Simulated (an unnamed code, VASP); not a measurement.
One calculation of TeMoS, two programs

```
Mo S Te
1.0
     3.27762    0.00000    0.00000
    -1.63881    2.83850    0.00000
     0.00000    0.00000   32.00000
Mo S Te
1 1 1
Direct
  0.00000 0.00000 0.50568
  0.33333 0.66667 0.55192
  0.66667 0.33333 0.44241
```

The cell was built by a generator and needn't be a form met in nature.

Alike in both runs: functional PBE; dispersion D3(BJ); k mesh 12 × 12 × 1; occupations gaussian, width 0.02 eV; no spin polarisation.

The unnamed code relaxed the structure, and its values are those at the end. VASP's run is a single point on that final structure, the one shown.

```csv
,VASP,unnamed code
version,VASP 6.6.1,unnamed code
potentials or method,"VASP PAW PBE potentials, release 64 (Mo_sv, S, Te)","scalar-relativistic, plane waves, PAW"
plane-wave cutoff (eV),520,420
valence electrons in the cell,26,36
```

The unnamed code gave:

| Property | Result |
| --- | --- |
| gap on the k mesh at the Fermi level (eV) | 0.34 |
| least direct gap on the mesh (eV) | 0.56 |
| rms of the force components (eV/Å) | 0.002 |

Problem. What did VASP give for the same quantities?

Solution. gap on the k mesh at the Fermi level (eV): 0.34; least direct gap on the mesh (eV): 0.56; rms of the force components (eV/Å): 0.005.

The two sets of potentials don't hold the same shells in valence.

Caveats: spin-orbit coupling is left out, which moves the levels of the heavy elements.

Run times:

|  | unnamed code | VASP |
| --- | --- | --- |
| wall time | 12 s | not given |
| run on | 2 threads | 1 core |
| processor | not recorded | Intel Xeon Platinum 8488C (Sapphire Rapids) |
| launch command | `dft run input.yaml --threads 2 --pin off --max-ram 6144MiB --backend cpu --events-out ev --progress --plain --runs-dir out` | `mpirun -np 1 vasp_std > vasp.out` |

Each time is that of a single run on a shared host, so it is rough. The unnamed code's time covers its whole relaxation, of 4 steps. The unnamed code was a development build. These times show the scale of the cost.
